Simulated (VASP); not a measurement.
# SnBr4 (Pm-3m) in VASP: a series of runs

SnBr4 is run at these levels: PBE; tasks: relaxation of cell and atoms, single point.

Everything below comes from runs of VASP 6.6.1. Logs are shortened: lines on timing, memory, paths and dates and some standing lists are left out, and cuts for length are marked.

## 1. The cell of the first run

It takes space group Pm-3m (No. 221, cubic). The conventional cell has a = 6.333 Å, b = 6.333 Å, c = 6.333 Å, α = 90.00°, β = 90.00°, γ = 90.00°. Within 4.2 Å of Sn (site symmetry m-3m) lie 6 Br at 3.17 Å. Br (site symmetry 4/mmm) has 2 Sn at 3.17 Å within 4.2 Å. Within 5.9 Å of Br (site symmetry m-3m) lie 12 Br at 4.48 Å and 8 Sn at 5.48 Å.

The cell is a made-up structure, not a measured phase.

## 2. Relaxation of cell and atoms, PBE

INCAR

```
SYSTEM = SnBr4
PREC     = Accurate       ! precision mode
ENCUT    = 600            ! plane-wave cutoff, eV
EDIFF    = 1E-6           ! SCF threshold, eV
ISMEAR   = 0              ! smearing method
SIGMA    = 0.1            ! smearing width, eV
LREAL    = .FALSE.        ! projectors in reciprocal space
LASPH    = .TRUE.         ! aspherical terms in the spheres
NELM     = 100            ! most SCF steps
ALGO     = Normal         ! electronic algorithm
ISIF     = 3              ! what is computed and relaxed
LWAVE    = .FALSE.        ! write WAVECAR
LCHARG   = .FALSE.        ! write CHGCAR
GGA      = PE             ! functional
IBRION   = 2              ! ionic algorithm
NSW      = 90             ! ionic steps
EDIFFG   = -0.04          ! ionic threshold
```

KPOINTS

```
Automatic mesh
0
G
  4 4 4
  0 0 0
```

POSCAR

```
SnBr4
1.0
    6.3328734000      0.0000000000      0.0000000000
    0.0000000000      6.3328734000      0.0000000000
    0.0000000000      0.0000000000      6.3328734000
Sn Br
1 4
Direct
    0.5000000000      0.5000000000      0.5000000000
    0.0000000000      0.5000000000      0.5000000000
    0.5000000000      0.0000000000      0.5000000000
    0.5000000000      0.5000000000      0.0000000000
    0.0000000000      0.0000000000      0.0000000000
```

Potentials or basis: VASP PAW PBE potentials, release 64 (Sn_d, Br).

Command:

```
cat potpaw_PBE.64/Sn_d/POTCAR potpaw_PBE.64/Br/POTCAR > POTCAR
mpirun -np 1 vasp_std > vasp.out
```

OUTCAR:

```text
SYSTEM = SnBr4
   PREC = Accurate
   ENCUT = 600
   EDIFF = 1E-6
   ISMEAR = 0
   LREAL = .FALSE.
   LASPH = .TRUE.
   NELM = 100
   ISIF = 3
   GGA = PE
   IBRION = 2
   NSW = 90
   EDIFFG = -0.04

 ion  position               nearest neighbor table
   1  0.500  0.500  0.500-   2 3.17   3 3.17   4 3.17   4 3.17   3 3.17   2 3.17
   2  0.000  0.500  0.500-   1 3.17   1 3.17
   3  0.500  0.000  0.500-   1 3.17   1 3.17
   4  0.500  0.500  0.000-   1 3.17   1 3.17
   5  0.000  0.000  0.000-

  LATTYP: Found a simple cubic cell.
 ALAT       =     6.3328734000

  Lattice vectors:

 A1 = (   6.3328734000,   0.0000000000,   0.0000000000)
 A2 = (   0.0000000000,   6.3328734000,   0.0000000000)
 A3 = (   0.0000000000,   0.0000000000,   6.3328734000)

Analysis of symmetry for initial positions (statically):
=====================================================================
 Subroutine PRICEL returns:
 Original cell was already a primitive cell.

 Routine SETGRP: Setting up the symmetry group for a
 simple cubic supercell.

 Subroutine GETGRP returns: Found 48 space group operations
 (whereof 48 operations were pure point group operations)
 out of a pool of 48 trial point group operations.

The static configuration has the point symmetry O_h .

Analysis of symmetry for dynamics (positions and initial velocities):
=====================================================================
 Subroutine PRICEL returns:
 Original cell was already a primitive cell.

 Routine SETGRP: Setting up the symmetry group for a
 simple cubic supercell.

 Subroutine GETGRP returns: Found 48 space group operations
 (whereof 48 operations were pure point group operations)
 out of a pool of 48 trial point group operations.

The dynamic configuration has the point symmetry O_h .

 Subroutine INISYM returns: Found 48 space group operations
 (whereof 48 operations are pure point group operations),
 and found     1 'primitive' translations

----------------------------------------------------------------------------------------

                                     Primitive cell

  volume of cell :     253.9817

  direct lattice vectors                    reciprocal lattice vectors
     6.332873400  0.000000000  0.000000000     0.157906204  0.000000000  0.000000000
     0.000000000  6.332873400  0.000000000     0.000000000  0.157906204  0.000000000
     0.000000000  0.000000000  6.332873400     0.000000000  0.000000000  0.157906204
[... 79 lines left out ...]
   IBRION =      2    ionic relax: 0-MD 1-quasi-New 2-CG
   NFREE  =      1    steps in history (QN), initial steepest desc. (CG)
   ISIF   =      3    stress and relaxation
   ISYM   =      2    0-nonsym 1-usesym 2-fastsym
   POTIM  = 0.5000    time-step for ionic-motion
   TEBEG  =    0.0;   TEEND  =   0.0 temperature during run
   PSTRESS=    0.0 pullay stress
   NELECT =      42.0000    total number of electrons
   NUPDOWN=      -1.0000    fix difference up-down
   EMIN   =  10.00;   EMAX   =-10.00  energy-range for DOS
   EFERMI =   0.00;   METHOD = LEGACY
   ISMEAR =     0;   SIGMA  =   0.10  broadening in eV -4-tet -1-fermi 0-gaus
   EFERMI_NEDOS =   21; number of points for ismear=-14 and -15
   IALGO  =     38    algorithm
   IMIX   =      4    mixing-type and parameters
     AMIX     =   0.40;   BMIX     =  1.00
     AMIX_MAG =   1.60;   BMIX_MAG =  1.00
  volume/ion in A,a.u.               =      50.80       342.79
  Fermi-wavevector in a.u.,A,eV,Ry     =   0.898581  1.698071 10.985989  0.807447
  Thomas-Fermi vector in A             =   2.021308
   LORBIT       =      0    0 simple, 1 ext, 2 COOP (PROOUT), +10 PAW based schemes
   GGA     = PE    functional components
   LHFCALC =     F    Hartree Fock is set to
   AEXX    =    0.0000 exact exchange contribution
   IVDW    =     0    specifies the selected vdW correction
   LEPSILON=     F    determine dielectric tensor
   LRPA    =     F    only Hartree local field effects (RPA)
 conjugate gradient relaxation of ions
 non-spin polarized calculation
 Gauss-broadening in eV      SIGMA  =   0.10
  energy-cutoff  :      600.00
  volume of cell :      253.98
 maximum number of plane-waves:      8496
 NGX is ok and might be reduce to    54
   NGX = 25   NGY = 25   NGZ = 25

--------------------------------------- Ionic step        1  -------------------------------------------

 number of electron      41.9999994 magnetization

 Free energy of the ion-electron system (eV)
  ---------------------------------------------------
  ext. energy  EPLUGINS =         0.00000000
  ---------------------------------------------------
  free energy    TOTEN  =       -10.16402849 eV

  energy without entropy =      -10.04251441  energy(sigma->0) =      -10.10327145

------------------------ aborting loop because EDIFF is reached ----------------------------------------

  FORCE on cell =-STRESS in cart. coord.  units (eV):
  Direction    XX          YY          ZZ          XY          YZ          ZX
  --------------------------------------------------------------------------------------
  -------------------------------------------------------------------------------------
  Total       -4.9319205     -4.9319205     -4.9319205     -0.0000000      0.0000000     -0.0000000
  in kB      -31.1117352    -31.1117352    -31.1117352     -0.0000000      0.0000000     -0.0000000
  external PRESSURE =     -31.1117352 kB  Pullay stress =       0.0000000 kB
[... 104 lines left out ...]
--------------------------------------- Ionic step        4  -------------------------------------------

 number of electron      41.9999995 magnetization

 E-fermi :  -0.5582     XC(G=0):  -7.6298

 val. band max:       -0.5723545452   @ k =   0.2500   0.2500   0.2500
 cond. band min:      -0.5474980480   @ k =   0.2500   0.2500   0.0000
 fundamental gap:      0.0248564972
 Fermi energy:        -0.5581778313

 k-point     1 :       0.0000    0.0000    0.0000
  band No.  band energies     occupation
      1     -21.9444      2.00000
      2     -21.9444      2.00000
      3     -21.9056      2.00000
      4     -21.9056      2.00000
      5     -21.9056      2.00000
      6     -14.5350      2.00000
[... 385 lines left out ...]
--------------------------------------- Ionic step        7  -------------------------------------------

 number of electron      42.0000007 magnetization

 Free energy of the ion-electron system (eV)
  ---------------------------------------------------
  ext. energy  EPLUGINS =         0.00000000
  ---------------------------------------------------
  free energy    TOTEN  =       -11.47760273 eV

  energy without entropy =      -11.41585517  energy(sigma->0) =      -11.44672895

 E-fermi :   0.3602     XC(G=0):  -8.0980

 val. band max:        0.3444318366   @ k =   0.2500   0.2500   0.2500
 cond. band min:       0.3708849800   @ k =   0.2500   0.2500   0.0000
 fundamental gap:      0.0264531434
 Fermi energy:         0.3601689823

 k-point     1 :       0.0000    0.0000    0.0000
  band No.  band energies     occupation
      1     -21.2037      2.00000
      2     -21.2037      2.00000
      3     -21.1355      2.00000
      4     -21.1355      2.00000
      5     -21.1355      2.00000
      6     -14.1847      2.00000
[... 301 lines left out ...]
  FREE ENERGIE OF THE ION-ELECTRON SYSTEM (eV)
  ---------------------------------------------------
  free  energy   TOTEN  =       -11.4776027269 eV

  energy  without entropy=      -11.4158551661  energy(sigma->0) =      -11.44672895

 reached required accuracy - stopping structural energy minimisation
```

Run time: 11 min. Hardware: 1 thread of Intel Xeon 6975P-C, shared host; peak memory 0.47 GiB.

Results:

```
Free energy                           : -11.4776 eV
Relaxed volume                        : 33.89 Å³/atom
Relaxed cell                          : a = 5.534 Å, b = 5.534 Å, c = 5.534 Å, α = 90.00°, β = 90.00°, γ = 90.00°
Space group after relaxing (to 0.1 Å) : Pm-3m (No. 221)
Energy gained by relaxing             : 262.7 meV/atom
Ionic steps                           : 7
Pressure after relaxing               : 0.0 GPa
Band gap on the k mesh                : zero (bands 21 and 22 overlap by 0.18 eV)
```

The path:
| step | energy change (eV) | largest force (eV/Å) | pressure (GPa) | volume (Å³) |
| --- | --- | --- | --- | --- |
| 1 | 0.0000 | 0.0000 | -3.11 | 253.98 |
| 2 | -0.6711 | 0.0000 | -3.04 | 219.42 |
| 3 | -0.4432 | 0.0000 | 10.40 | 134.80 |
| 4 | -1.1716 | 0.0000 | -2.00 | 189.15 |
| 5 | -1.2781 | 0.0000 | 1.42 | 160.98 |
| 6 | -1.3119 | 0.0000 | -0.28 | 171.25 |
| 7 | -1.3136 | 0.0000 | -0.02 | 169.43 |

Final structure:
```xyz
5
Lattice="5.5335 0.0000 0.0000 0.0000 5.5335 0.0000 0.0000 0.0000 5.5335" Properties=species:S:1:pos:R:3 pbc="T T T"
Sn    2.7668    2.7668    2.7668
Br    0.0000    2.7668    2.7668
Br    2.7668    0.0000    2.7668
Br    2.7668    2.7668    0.0000
Br    0.0000    0.0000    0.0000
```

Levels at points of the mesh, in eV from the Fermi level:
| k point | band 17 | band 18 | band 19 | band 20 | band 21 | band 22 | band 23 | band 24 | band 25 |
| --- | --- | --- | --- | --- | --- | --- | --- | --- | --- |
| (0.00, 0.00, 0.00) | -1.18 | -1.18 | -1.18 | 0.06 | 0.06 | 0.06 | 6.09 | 6.77 | 6.77 |
| (0.50, 0.00, 0.00) | -1.18 | -1.18 | -0.62 | -0.15 | -0.15 | -0.12 | 3.28 | 6.75 | 6.75 |
| (0.50, 0.50, 0.00) | -1.47 | -0.57 | -0.48 | -0.10 | -0.10 | 1.17 | 2.73 | 2.73 | 6.17 |
| (0.50, 0.50, 0.50) | -0.57 | -0.57 | 0.06 | 0.06 | 0.06 | 2.10 | 2.10 | 2.10 | 2.49 |

Caveat: the volume moved by over 15 % at a fixed basis, so the end points are rough; spin-orbit coupling is left out, which moves the levels of the heavy elements.

## 3. Single point, PBE

INCAR

```
  ALGO = Normal
  EDIFF = 1E-7
  ENCUT = 520
  GGA = PE
  ISIF = 2
  ISMEAR = 0
  LASPH = True
  LCHARG = False
  LREAL = False
  LWAVE = False
  NBANDS = 29
  NELM = 100
  PREC = Accurate
  SIGMA = 0.1
```

KPOINTS

```
k-points
0
Gamma
  4 4 4
```

POSCAR is that of step 2.

Potentials or basis: VASP PAW PBE potentials, release 64 (Sn_d, Br).

Command:

```
cat potpaw_PBE.64/Sn_d/POTCAR potpaw_PBE.64/Br/POTCAR > POTCAR
mpirun -np 1 vasp_std > vasp.out
```

Wall time 93 s (1 thread of Intel Xeon 6975P-C, shared host); peak memory 0.34 GiB.

The run converged. Its results:

* Free energy: -10.1642 eV
* Pressure: -3.1 GPa
* Band gap on the k mesh: zero (bands 21 and 22 overlap by 0.10 eV)

Levels at points of the mesh, in eV from the Fermi level:
```
           k point  band 17  band 18  band 19  band 20  band 21  band 22  band 23  band 24  band 25  band 26
(0.00, 0.00, 0.00)    -0.32    -0.32    -0.32     0.04     0.04     0.04     5.19     5.19     5.19     6.12
(0.50, 0.00, 0.00)    -0.35    -0.33    -0.33    -0.26    -0.07    -0.07     2.79     4.98     4.98     7.47
(0.50, 0.50, 0.00)    -0.43    -0.26    -0.05    -0.04    -0.04     0.18     2.53     2.53     4.78     8.30
(0.50, 0.50, 0.50)    -0.05    -0.05     0.00     0.00     0.00     0.70     2.25     2.25     2.25     7.80
```

Caveat: spin-orbit coupling is left out, which moves the levels of the heavy elements.
